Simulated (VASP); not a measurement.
# Rb3ScI6 (R3) in VASP: single point with PBEsol

Aim: the single point of Rb3ScI6 with PBEsol.

All numbers are computed with VASP 6.6.1; they aren't measurements. Logs are shortened: lines on timing, memory, paths and dates and some standing lists are left out, and cuts for length are marked.

**1. The cell of the first run**

The structure is trigonal, space group R3 (No. 146). Conventional cell: a = 8.721 Å, b = 8.721 Å, c = 21.402 Å, α = 90.00°, β = 90.00°, γ = 120.00°. Within 4.7 Å of Rb (site symmetry 3) lie 6 I at 3.59 to 3.81 Å and 1 Rb at 4.54 Å. Within 4.6 Å of Rb (site symmetry 3) lie 6 I at 3.49 to 3.59 Å and 1 Rb at 4.54 Å. Within 4.8 Å of Rb (site symmetry 3) lie 6 I at 3.66 to 3.72 Å and 1 Sc at 4.62 Å. Within 3.8 Å of Sc (site symmetry 3) lie 6 I at 2.87 Å. I (site symmetry 1) has 1 Sc at 2.87 Å and 3 Rb at 3.59 to 3.81 Å and 4 I at 4.01 to 4.12 Å within 4.2 Å. Within 3.8 Å of I (site symmetry 1) lie 1 Sc at 2.87 Å and 3 Rb at 3.49 to 3.72 Å.

**2. Single point, PBEsol**

The input, INCAR:

```
PREC = Accurate
ENCUT = 500
EDIFF = 1E-6
ISMEAR = -1
SIGMA = 0.03
LREAL = False
LASPH = True
NELM = 120
ALGO = Normal
ISIF = 2
LWAVE = False
LCHARG = True
GGA = PS
LELF = True
LVHAR = True
NBANDS = 51
GGA_COMPAT = False
```

The input, KPOINTS:

```
Automatic mesh
0
Gamma
  4 4 4
```

The input, POSCAR:

```
Rb3ScI6
1.0
    4.3603386326      2.5174426833      7.1339730542
   -4.3603386326      2.5174426833      7.1339730542
    0.0000000000     -5.0348853666      7.1339730542
Rb Sc I
3 1 6
Direct
    0.7025875001      0.7025875001      0.7025875001
    0.4903923984      0.4903923984      0.4903923984
    0.2125952324      0.2125952324      0.2125952324
    0.9965104273      0.9965104273      0.9965104273
    0.6795565511      0.8673898161      0.2169335985
    0.2169335985      0.6795565511      0.8673898161
    0.8673898161      0.2169335985      0.6795565511
    0.1149473663      0.7938524668      0.3200356329
    0.7938524668      0.3200356329      0.1149473663
    0.3200356329      0.1149473663      0.7938524668
```

Potentials or basis: VASP PAW PBE potentials, release 64 (Rb_sv, Sc_sv, I).

Run with:

```sh
$ cat potpaw_PBE.64/Rb_sv/POTCAR potpaw_PBE.64/Sc_sv/POTCAR potpaw_PBE.64/I/POTCAR > POTCAR
$ mpirun -np 1 vasp_std > vasp.out
```

OUTCAR:

```text
PREC = Accurate
   ENCUT = 500
   EDIFF = 1E-6
   ISMEAR = -1
   LREAL = False
   LASPH = True
   NELM = 120
   ISIF = 2
   GGA = PS

 ion  position               nearest neighbor table
   1  0.703  0.703  0.703-  10 3.59   9 3.59   8 3.59   7 3.81   6 3.81   5 3.81   2 4.54   2 5.66
                             2 5.66   2 5.66
   2  0.490  0.490  0.490-   8 3.49   9 3.49  10 3.49   7 3.59   6 3.59   5 3.59   1 4.54   3 5.17
                             3 5.17   3 5.17   1 5.66   1 5.66   1 5.66
   3  0.213  0.213  0.213-   5 3.66   6 3.66   7 3.66   9 3.72   8 3.72  10 3.72   2 5.17   2 5.17
                             2 5.17
   4  0.997  0.997  0.997-   6 2.87   7 2.87   5 2.87   9 2.87   8 2.87  10 2.87
   5  0.680  0.867  0.217-   4 2.87   2 3.59   3 3.66   1 3.81
   6  0.217  0.680  0.867-   4 2.87   2 3.59   3 3.66   1 3.81
   7  0.867  0.217  0.680-   4 2.87   2 3.59   3 3.66   1 3.81
   8  0.115  0.794  0.320-   4 2.87   2 3.49   1 3.59   3 3.72
   9  0.794  0.320  0.115-   4 2.87   2 3.49   1 3.59   3 3.72
  10  0.320  0.115  0.794-   4 2.87   2 3.49   1 3.59   3 3.72

  LATTYP: Found a trigonal (rhomboedric) cell.
 ALAT       =     8.7317605437
 COS(alpha) =     0.5012685007

  Lattice vectors:

 A1 = (   4.3603386326,   2.5174426833,   7.1339730542)
 A2 = (  -4.3603386326,   2.5174426833,   7.1339730542)
 A3 = (   0.0000000000,  -5.0348853666,   7.1339730542)

Analysis of symmetry for initial positions (statically):
=====================================================================
 Subroutine PRICEL returns:
 Original cell was already a primitive cell.

 Routine SETGRP: Setting up the symmetry group for a
 trigonal (rhombohedral) supercell.

 Subroutine GETGRP returns: Found  3 space group operations
 (whereof  3 operations were pure point group operations)
 out of a pool of 12 trial point group operations.

The static configuration has the point symmetry C_3 .

Analysis of symmetry for dynamics (positions and initial velocities):
=====================================================================
 Subroutine PRICEL returns:
 Original cell was already a primitive cell.

 Routine SETGRP: Setting up the symmetry group for a
 trigonal (rhombohedral) supercell.

 Subroutine GETGRP returns: Found  3 space group operations
 (whereof  3 operations were pure point group operations)
 out of a pool of 12 trial point group operations.

The dynamic configuration has the point symmetry C_3 .

 Subroutine INISYM returns: Found  3 space group operations
 (whereof  3 operations are pure point group operations),
 and found     1 'primitive' translations

----------------------------------------------------------------------------------------

                                     Primitive cell

  volume of cell :     469.8536

  direct lattice vectors                    reciprocal lattice vectors
     4.360338633  2.517442683  7.133973054     0.114669993  0.066204751  0.046724782
    -4.360338633  2.517442683  7.133973054    -0.114669993  0.066204751  0.046724782
     0.000000000 -5.034885367  7.133973054     0.000000000 -0.132409503  0.046724782

  length of vectors
     8.731760544  8.731760544  8.731760544     0.140411828  0.140411828  0.140411828

  position of ions in fractional coordinates (direct lattice)
     0.702587500  0.702587500  0.702587500
     0.490392398  0.490392398  0.490392398
     0.212595232  0.212595232  0.212595232
     0.996510427  0.996510427  0.996510427
     0.679556551  0.867389816  0.216933598
     0.216933598  0.679556551  0.867389816
     0.867389816  0.216933598  0.679556551
     0.114947366  0.793852467  0.320035633
     0.793852467  0.320035633  0.114947366
     0.320035633  0.114947366  0.793852467

  ion indices of the primitive-cell ions
   primitive index   ion index
                 1           1
                 2           2
                 3           3
                 4           4
                 5           5
                 6           6
                 7           7
                 8           8
                 9           9
                10          10

----------------------------------------------------------------------------------------

 KPOINTS: Automatic mesh

Automatic generation of k-mesh.
 Grid dimensions read from file:
 generate k-points for:    4    4    4

 Generating k-lattice:

  Cartesian coordinates                     Fractional coordinates (reciprocal lattice)
     0.028667498  0.016551188  0.011681195     0.250000000 -0.000000000 -0.000000000
    -0.028667498  0.016551188  0.011681195    -0.000000000  0.250000000 -0.000000000
     0.000000000 -0.033102376  0.011681195    -0.000000000 -0.000000000  0.250000000

  Length of vectors
     0.035102957  0.035102957  0.035102957

  Shift w.r.t. Gamma in fractional coordinates (k-lattice)
     0.000000000  0.000000000  0.000000000

 Subroutine IBZKPT returns following result:
 ===========================================

 Found     14 irreducible k-points:

 Following reciprocal coordinates:
            Coordinates               Weight
  0.000000  0.000000  0.000000      1.000000
  0.250000  0.000000  0.000000      6.000000
  0.500000  0.000000  0.000000      3.000000
  0.250000  0.250000  0.000000      6.000000
  0.500000  0.250000 -0.000000      6.000000
  0.500000  0.000000 -0.250000      6.000000
 -0.250000  0.250000  0.000000      6.000000
  0.500000  0.500000  0.000000      3.000000
  0.250000  0.250000  0.250000      2.000000
  0.500000  0.250000  0.250000      6.000000
 -0.250000  0.250000  0.250000      6.000000
  0.500000  0.500000  0.250000      6.000000
 -0.250000  0.500000  0.250000      6.000000
  0.500000  0.500000  0.500000      1.000000
   k-points           NKPTS =     14   k-points in BZ     NKDIM =     14   number of bands    NBANDS=     51
   number of dos      NEDOS =    301   number of ions     NIONS =     10
   total plane-waves  NPLWV = 262144
   dimension x,y,z NGX =    64 NGY =   64 NGZ =   64
   dimension x,y,z NGXF=   128 NGYF=  128 NGZF=  128
   ions per type =               3   1   6
   NGX,Y,Z   is equivalent  to a cutoff of  12.19, 12.19, 12.19 a.u.
   NGXF,Y,Z  is equivalent  to a cutoff of  24.37, 24.37, 24.37 a.u.
 SYSTEM =  unknown system
   PREC   = accura    normal or accurate (medium, high low for compatibility)
   ISTART =      0    job   : 0-new  1-cont  2-samecut
   ICHARG =      2    charge: 1-file 2-atom 10-const
   ISPIN  =      1    spin polarized calculation?
   LNONCOLLINEAR =      F non collinear calculations
   LSORBIT =      F    spin-orbit coupling
   LASPH  =      T    aspherical Exc in radial PAW
   ENCUT  =  500.0 eV  36.75 Ry    6.06 a.u.  15.92 15.92 15.92*2*pi/ulx,y,z
   NELM   =    120;   NELMIN=  2; NELMDL= -5     # of ELM steps
   EDIFF  = 0.1E-05   stopping-criterion for ELM
   LREAL  =      F    real-space projection
   EDIFFG = 0.1E-04   stopping-criterion for IOM
   NSW    =      0    number of steps for IOM
   IBRION =     -1    ionic relax: 0-MD 1-quasi-New 2-CG
   NFREE  =      0    steps in history (QN), initial steepest desc. (CG)
   ISIF   =      2    stress and relaxation
   ISYM   =      2    0-nonsym 1-usesym 2-fastsym
   POTIM  = 0.5000    time-step for ionic-motion
   TEBEG  =    0.0;   TEEND  =   0.0 temperature during run
   PSTRESS=    0.0 pullay stress
   NELECT =      80.0000    total number of electrons
   NUPDOWN=      -1.0000    fix difference up-down
   EMIN   =  10.00;   EMAX   =-10.00  energy-range for DOS
   EFERMI =   0.00;   METHOD = LEGACY
   ISMEAR =    -1;   SIGMA  =   0.03  broadening in eV -4-tet -1-fermi 0-gaus
   EFERMI_NEDOS =   21; number of points for ismear=-14 and -15
   IALGO  =     38    algorithm
   IMIX   =      4    mixing-type and parameters
     AMIX     =   0.40;   BMIX     =  1.00
     AMIX_MAG =   1.60;   BMIX_MAG =  1.00
  volume/ion in A,a.u.               =      46.99       317.07
  Fermi-wavevector in a.u.,A,eV,Ry     =   0.907369  1.714679 11.201931  0.823319
  Thomas-Fermi vector in A             =   2.031168
   LORBIT       =      0    0 simple, 1 ext, 2 COOP (PROOUT), +10 PAW based schemes
   GGA     = PS    functional components
   LHFCALC =     F    Hartree Fock is set to
   AEXX    =    0.0000 exact exchange contribution
   IVDW    =     0    specifies the selected vdW correction
   LEPSILON=     F    determine dielectric tensor
   LRPA    =     F    only Hartree local field effects (RPA)
 non-spin polarized calculation
  energy-cutoff  :      500.00
  volume of cell :      469.85
 maximum number of plane-waves:     11972
   NGX = 31   NGY = 31   NGZ = 31

 number of electron      79.9999998 magnetization

 Free energy of the ion-electron system (eV)
  ---------------------------------------------------
  ext. energy  EPLUGINS =         0.00000000
  ---------------------------------------------------
  free energy    TOTEN  =       -33.89880516 eV

  energy without entropy =      -33.89880516  energy(sigma->0) =      -33.89880516

 E-fermi :   0.8072     XC(G=0):  -7.3122

 val. band max:        0.0375274813   @ k =   0.5000   0.0000   0.0000
 cond. band min:       2.6760591367   @ k =   0.5000   0.5000   0.0000
 fundamental gap:      2.6385316554
 Fermi energy:         0.8072021271

 k-point     1 :       0.0000    0.0000    0.0000
  band No.  band energies     occupation
      1     -48.9373      2.00000
      2     -27.6236      2.00000
      3     -27.6229      2.00000
      4     -27.6229      2.00000
      5     -25.3485      2.00000
      6     -25.3401      2.00000
[... 43 lines left out ...]
     50       5.9190      0.00000
     51       6.0988      0.00000

 k-point     2 :       0.2500    0.0000    0.0000
  band No.  band energies     occupation
      1     -48.9373      2.00000
      2     -27.6236      2.00000
      3     -27.6229      2.00000
      4     -27.6229      2.00000
      5     -25.3485      2.00000
      6     -25.3401      2.00000
[... 43 lines left out ...]
     50       5.9083      0.00000
     51       6.0629      0.00000

 k-point     3 :       0.5000    0.0000    0.0000
  band No.  band energies     occupation
      1     -48.9373      2.00000
      2     -27.6236      2.00000
      3     -27.6229      2.00000
      4     -27.6229      2.00000
      5     -25.3484      2.00000
      6     -25.3401      2.00000
[... 43 lines left out ...]
     50       5.8631      0.00000
     51       6.0002      0.00000
[... 487 lines left out ...]
 k-point    13 :      -0.2500    0.5000    0.2500
  band No.  band energies     occupation
      1     -48.9373      2.00000
      2     -27.6236      2.00000
      3     -27.6229      2.00000
      4     -27.6229      2.00000
      5     -25.3484      2.00000
      6     -25.3401      2.00000
[... 43 lines left out ...]
     50       5.9403      0.00000
     51       6.1842      0.00000

 k-point    14 :       0.5000    0.5000    0.5000
  band No.  band energies     occupation
      1     -48.9373      2.00000
      2     -27.6236      2.00000
      3     -27.6229      2.00000
      4     -27.6229      2.00000
      5     -25.3485      2.00000
      6     -25.3401      2.00000
[... 43 lines left out ...]
     50       6.0239      0.00000
     51       6.3478      0.00000

------------------------ aborting loop because EDIFF is reached ----------------------------------------

  FORCE on cell =-STRESS in cart. coord.  units (eV):
  Direction    XX          YY          ZZ          XY          YZ          ZX
  --------------------------------------------------------------------------------------
  -------------------------------------------------------------------------------------
  Total        0.1320959      0.1320959      0.1079440     -0.0000001      0.0000000     -0.0000000
  in kB        0.4504406      0.4504406      0.3680838     -0.0000004      0.0000000     -0.0000000
  external PRESSURE =       0.4229883 kB  Pullay stress =       0.0000000 kB

 VOLUME and BASIS-vectors are now :
 -----------------------------------------------------------------------------
  energy-cutoff  :      500.00
  volume of cell :      469.85
      direct lattice vectors                 reciprocal lattice vectors
     4.360338633  2.517442683  7.133973054     0.114669993  0.066204751  0.046724782
    -4.360338633  2.517442683  7.133973054    -0.114669993  0.066204751  0.046724782
     0.000000000 -5.034885367  7.133973054     0.000000000 -0.132409503  0.046724782

 POSITION                                       TOTAL-FORCE (eV/Angst)
 -----------------------------------------------------------------------------------
      0.00000      0.00000     15.03672        -0.000000      0.000000      0.001864
      0.00000      0.00000     10.49534        -0.000000      0.000000      0.000100
      0.00000      0.00000      4.54995        -0.000000      0.000000      0.002116
      0.00000      0.00000     21.32724        -0.000000      0.000000      0.002488
     -0.81902      2.80211     12.58347        -0.002584     -0.006949     -0.007185
     -2.01719     -2.11035     12.58347         0.007310      0.001237     -0.007185
      2.83621     -0.69177     12.58347        -0.004726      0.005712     -0.007185
     -2.96026      0.67651      8.76648         0.004983     -0.006079      0.004995
      2.06600      2.22540      8.76648        -0.007756     -0.001276      0.004995
      0.89425     -2.90191      8.76648         0.002773      0.007355      0.004995
 -----------------------------------------------------------------------------------
    total drift:                               -0.000000      0.000000     -0.000596

  FREE ENERGIE OF THE ION-ELECTRON SYSTEM (eV)
  ---------------------------------------------------
  free  energy   TOTEN  =       -33.8988051562 eV

  energy  without entropy=      -33.8988051562  energy(sigma->0) =      -33.89880516
```

It took 17 min on 1 thread of Intel Xeon 8259CL, shared host; peak memory 0.72 GiB.

Results:

| Item | Value |
| --- | --- |
| Free energy | -33.8988 eV |
| Pressure | 0.0 GPa |
| Largest force | 0.010 eV/Å |
| Band gap on the k mesh | 2.64 eV (least direct gap 2.66 eV) |

Forces on the atoms (eV/Å):
```
Rb   0.000  0.000  0.002
Rb   0.000  0.000  0.000
Rb   0.000  0.000  0.002
Sc   0.000  0.000  0.002
I   -0.003 -0.007 -0.007
I    0.007  0.001 -0.007
I   -0.005  0.006 -0.007
I    0.005 -0.006  0.005
I   -0.008 -0.001  0.005
I    0.003  0.007  0.005
```

Caveat: the PAW data sets were made with another functional, which shifts forces and pressure a little; spin-orbit coupling is left out, which moves the levels of the heavy elements. A k mesh can miss the band edges.
